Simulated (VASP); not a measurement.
Collinear spin orders of MnAs (NiAs type), each at the geometry relaxed in the ferromagnetic state (one order's cell is shown).

```xyz
4
Lattice="1.8231 -3.1578 0.0000 1.8231 3.1578 0.0000 0.0000 0.0000 5.4966" Properties=species:S:1:pos:R:3 pbc="T T T"
Mn     0.0000     0.0000     2.7483
Mn     0.0000     0.0000     5.4966
As     1.8231     1.0526     1.3741
As     1.8231    -1.0526     4.1224
```
Starting moments (μB, in the order of the record's atoms Mn Mn As As): 2.9 2.9 0.0 0.0.

These are PBE GGA, VASP's PBE PAW potentials (set 64) (plane waves; VASP) values and carry that method's errors. Run with 400 eV cut-off, 10×10×6 Γ-centred mesh, Gaussian smearing of 0.050 eV, potentials Mn_pv As.

The cells have different k-meshes, which leaves a few meV/atom of noise.

Problem. Which of these orders lies lowest, and by how much: moments alternating along a1 (doubled cell); moments alternating along a3 (doubled cell); ferromagnetic; moments of sites 2 reversed?

Solution. The order «ferromagnetic» lies lowest, by 2.2 meV/atom.
```csv
order,energy over the lowest (meV/atom),largest site moment (μB)
moments alternating along a1 (doubled cell),24.5,2.78
moments alternating along a3 (doubled cell),2.2,2.84
ferromagnetic,0.0,2.87
moments of sites 2 reversed,27.0,2.74
```

The compound is MnAs in the NiAs type structure. It was relaxed first, which changed the volume by -7 %.
